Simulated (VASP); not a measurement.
Method: PBE GGA, VASP's PBE PAW potentials (set 64) (plane waves; VASP 6.6.1).

VASP input:

**INCAR**
```
SYSTEM = Ge(100) with 2 F and Cl
PREC = Normal
ENCUT = 450
EDIFF = 1E-6
NELM = 100
ALGO = Normal
LREAL = Auto
LASPH = .TRUE.
ISMEAR = 0
SIGMA = 0.05
GGA = PE
LMAXMIX = 4
LWAVE = .FALSE.
LCHARG = .FALSE.
NELMIN = 4
LDIPOL = .TRUE.
IDIPOL = 3
DIPOL = 0.5 0.5 0.5
SYMPREC = 1E-4
LVHAR = .TRUE.
LORBIT = 11
```

POSCAR:
```
Ge(100) with 2 F and Cl
1
    8.1458700000     0.0000000000     0.0000000000
    0.0000000000     8.1458700000     0.0000000000
    0.0000000000     0.0000000000    28.0804000000
Ge H F Cl
32 8 2 2
Direct
  0.0000000000   0.0000000000   0.3014127504
  0.2500258594   0.0000000000   0.3517236642
  0.2500188807   0.2488255535   0.4035593067
  0.0000000000   0.2505948864   0.4552032264
  0.0000000000   0.0000000000   0.5077463957
  0.2502767078   0.0000000000   0.5614348834
  0.2511910582   0.2567460748   0.6123519469
  0.0000000000   0.3411348462   0.6574747416
  0.0000000000   0.5000000000   0.3014999946
  0.2499683505   0.5000000000   0.3520852940
  0.2500188807   0.7511744465   0.4035593067
  0.0000000000   0.7494051136   0.4552032264
  0.0000000000   0.5000000000   0.5063719986
  0.2497998987   0.5000000000   0.5573887503
  0.2511910582   0.7432539252   0.6123519469
  0.0000000000   0.6588651538   0.6574747416
  0.5000000000   0.0000000000   0.3014133066
  0.7499741406   0.0000000000   0.3517236642
  0.7499811193   0.2488255535   0.4035593067
  0.5000000000   0.2505477503   0.4552240391
  0.5000000000   0.0000000000   0.5077360883
  0.7497232922   0.0000000000   0.5614348834
  0.7488089418   0.2567460748   0.6123519469
  0.5000000000   0.3405942816   0.6586926449
  0.5000000000   0.5000000000   0.3015032417
  0.7500316495   0.5000000000   0.3520852940
  0.7499811193   0.7511744465   0.4035593067
  0.5000000000   0.7494522497   0.4552240391
  0.5000000000   0.5000000000   0.5064048768
  0.7502001013   0.5000000000   0.5573887503
  0.7488089418   0.7432539252   0.6123519469
  0.5000000000   0.6594057184   0.6586926449
  0.0000000000   0.1499004528   0.2676083365
  0.0000000000   0.8500995472   0.2676083365
  0.0000000000   0.6497975375   0.2677372623
  0.0000000000   0.3502024625   0.2677372623
  0.5000000000   0.1499091441   0.2676033136
  0.5000000000   0.8500908559   0.2676033136
  0.5000000000   0.6497975037   0.2677371931
  0.5000000000   0.3502024963   0.2677371931
  0.0000000000   0.2642516405   0.7172192017
  0.0000000000   0.7357483595   0.7172192017
  0.5000000000   0.2476463202   0.7310126154
  0.5000000000   0.7523536798   0.7310126154
```

File KPOINTS:
```
Automatic
0
G
  4 4 1
0 0 0
```

POTCAR, in this order: Ge H F Cl (PBE.64 set). Program: vasp_std. Read from the step before: WAVECAR.

What VASP printed:

OSZICAR:
```
       N       E                     dE             d eps       ncg     rms          rms(c)
DAV:   1    -0.182565669860E+03   -0.18257E+03   -0.18850E-04  2764   0.504E-02    0.258E-02
DAV:   2    -0.182565648389E+03    0.21471E-04   -0.71301E-05  2436   0.322E-02    0.678E-03
DAV:   3    -0.182565648254E+03    0.13548E-06   -0.27725E-05  2452   0.140E-02    0.845E-03
DAV:   4    -0.182565648225E+03    0.29315E-07   -0.52118E-06  2004   0.873E-03
   1 F= -.18256565E+03 E0= -.18256565E+03  d E =-.553131E-13
```

**OUTCAR**
```
------------------------ aborting loop because EDIFF is reached ----------------------------------------
  FORCE on cell =-STRESS in cart. coord.  units (eV):
  Direction    XX          YY          ZZ          XY          YZ          ZX
  --------------------------------------------------------------------------------------
  Total        1.1792951      5.9385960     -4.5019311      0.0000000      0.0000000      0.0000000
  in kB        1.0140394      5.1064152     -3.8710714      0.0000000      0.0000000      0.0000000
  external PRESSURE =       0.7497944 kB  Pullay stress =       0.0000000 kB
  volume of cell :     1863.28
      direct lattice vectors                 reciprocal lattice vectors
     8.145870000  0.000000000  0.000000000     0.122761596  0.000000000  0.000000000
     0.000000000  8.145870000  0.000000000     0.000000000  0.122761596  0.000000000
     0.000000000  0.000000000 28.080400000     0.000000000  0.000000000  0.035612028
 POSITION                                       TOTAL-FORCE (eV/Angst)
 -----------------------------------------------------------------------------------
      0.00000      0.00000      8.46379         0.000000      0.000000      0.114569
      2.03668      0.00000      9.87654        -0.000836      0.000000      0.003943
      2.03662      2.02690     11.33211         0.002526     -0.011300     -0.017239
      0.00000      2.04131     12.78229         0.000000     -0.037875      0.053149
      0.00000      0.00000     14.25772         0.000000      0.000000      0.235790
      2.03872      0.00000     15.76532        -0.004559      0.000000      0.057021
      2.04617      2.09142     17.19509         0.010537      0.049000     -0.048674
      0.00000      2.77884     18.46215         0.000000     -0.012640     -0.009873
      0.00000      4.07294      8.46624         0.000000      0.000000      0.105266
      2.03621      4.07294      9.88670         0.014868      0.000000     -0.038095
      2.03662      6.11897     11.33211         0.002526      0.011300     -0.017239
      0.00000      6.10456     12.78229        -0.000000      0.037875      0.053149
      0.00000      4.07294     14.21913         0.000000      0.000000     -0.049499
      2.03484      4.07294     15.65170         0.017246      0.000000     -0.074753
      2.04617      6.05445     17.19509         0.010537     -0.049000     -0.048674
      0.00000      5.36703     18.46215         0.000000      0.012640     -0.009873
      4.07294      0.00000      8.46381         0.000000      0.000000      0.109460
      6.10919      0.00000      9.87654         0.000836      0.000000      0.003943
      6.10925      2.02690     11.33211        -0.002526     -0.011300     -0.017239
      4.07294      2.04093     12.78287         0.000000     -0.037182      0.054513
      4.07294      0.00000     14.25743         0.000000      0.000000      0.213497
      6.10715      0.00000     15.76532         0.004559      0.000000      0.057021
      6.09970      2.09142     17.19509        -0.010537      0.049000     -0.048674
      4.07294      2.77444     18.49635         0.000000      0.110472     -0.190445
      4.07294      4.07294      8.46633         0.000000      0.000000      0.108071
      6.10966      4.07294      9.88670        -0.014868     -0.000000     -0.038095
      6.10925      6.11897     11.33211        -0.002526      0.011300     -0.017239
      4.07294      6.10494     12.78287         0.000000      0.037182      0.054513
      4.07294      4.07294     14.22005         0.000000      0.000000     -0.037693
      6.11103      4.07294     15.65170        -0.017246     -0.000000     -0.074753
      6.09970      6.05445     17.19509        -0.010537     -0.049000     -0.048674
      4.07294      5.37143     18.49635         0.000000     -0.110472     -0.190445
      0.00000      1.22107      7.51455         0.000000      0.065048     -0.032380
      0.00000      6.92480      7.51455        -0.000000     -0.065048     -0.032380
      0.00000      5.29317      7.51817         0.000000      0.086295     -0.039878
      0.00000      2.85270      7.51817        -0.000000     -0.086295     -0.039878
      4.07294      1.22114      7.51441         0.000000      0.063136     -0.030887
      4.07294      6.92473      7.51441         0.000000     -0.063136     -0.030887
      4.07294      5.29317      7.51817         0.000000      0.085723     -0.039367
      4.07294      2.85270      7.51817         0.000000     -0.085723     -0.039367
      0.00000      2.15256     20.13980         0.000000      0.023213     -0.094468
      0.00000      5.99331     20.13980         0.000000     -0.023213     -0.094468
      4.07294      2.01729     20.52713         0.000000     -0.036965      0.113613
      4.07294      6.12858     20.52713         0.000000      0.036965      0.113613
 -----------------------------------------------------------------------------------
    total drift:                                0.000000      0.000000     -0.101199
  FREE ENERGIE OF THE ION-ELECTRON SYSTEM (eV)
  ---------------------------------------------------
  free  energy   TOTEN  =      -182.5656482245 eV

  energy  without entropy=     -182.5656482245  energy(sigma->0) =     -182.56564822

 total charge

# of ion       s       p       d       tot
------------------------------------------
    1        1.102   1.368   0.081   2.552
    2        1.122   1.234   0.053   2.409
    3        1.130   1.205   0.054   2.389
    4        1.134   1.201   0.054   2.388
    5        1.139   1.170   0.050   2.359
    6        1.141   1.151   0.050   2.341
    7        1.142   1.195   0.050   2.387
    8        1.121   1.108   0.124   2.353
    9        1.103   1.367   0.081   2.551
   10        1.123   1.225   0.052   2.401
   11        1.130   1.205   0.054   2.389
   12        1.134   1.201   0.054   2.388
   13        1.132   1.213   0.056   2.402
   14        1.131   1.218   0.054   2.403
   15        1.142   1.195   0.050   2.387
   16        1.121   1.108   0.124   2.353
   17        1.102   1.368   0.081   2.552
   18        1.122   1.234   0.053   2.409
   19        1.130   1.205   0.054   2.389
   20        1.133   1.201   0.054   2.388
   21        1.138   1.173   0.050   2.362
   22        1.141   1.151   0.050   2.341
   23        1.142   1.195   0.050   2.387
   24        1.127   1.132   0.092   2.351
   25        1.103   1.367   0.081   2.551
   26        1.123   1.225   0.052   2.401
   27        1.130   1.205   0.054   2.389
   28        1.133   1.201   0.054   2.388
   29        1.132   1.211   0.056   2.400
   30        1.131   1.218   0.054   2.403
   31        1.142   1.195   0.050   2.387
   32        1.127   1.132   0.092   2.351
   33        0.539   0.014   0.000   0.553
   34        0.539   0.014   0.000   0.553
   35        0.539   0.014   0.000   0.553
   36        0.539   0.014   0.000   0.553
   37        0.539   0.014   0.000   0.553
   38        0.539   0.014   0.000   0.553
   39        0.539   0.014   0.000   0.553
   40        0.539   0.014   0.000   0.553
...
```
(Selected blocks of OUTCAR.)

This is a single-point run at fixed geometry. Its electronic steps converged, but forces of up to 0.24 eV/Å remain, so the slab isn't at its relaxed structure.  The stress is averaged over a cell that includes the vacuum, so it isn't the pressure in a bulk crystal.

The cell is a thin slab with vacuum, built from Ge (diamond).
